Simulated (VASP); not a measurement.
```xyz
2
Lattice="0.0000 3.1395 3.1395 3.1395 0.0000 3.1395 3.1395 3.1395 0.0000" Properties=species:S:1:pos:R:3 pbc="T T T"
Sr     0.0000     0.0000     0.0000
Se     3.1395     3.1395     3.1395
```

All values below come from r2SCAN meta-GGA, VASP's PBE PAW potentials (set 64) (plane waves; VASP). Numerical set-up: 520 eV cut-off, 8×8×8 Γ-centred mesh, tetrahedra with Blöchl corrections, potentials Sr_sv Se.

Q: What does the run give for the energy per atom (σ→0), band gap (over mesh and band path) with the smallest direct gap where there is one?

A: 
band gap (over mesh and band path): 2.65 eV
smallest direct gap (over mesh and band path): 3.24 eV
energy per atom (σ→0): -17081 meV/atom

Total energies compare only between runs with the same potentials, cut-off and functional.

The compound is SrSe in the rock salt structure. It was relaxed first.
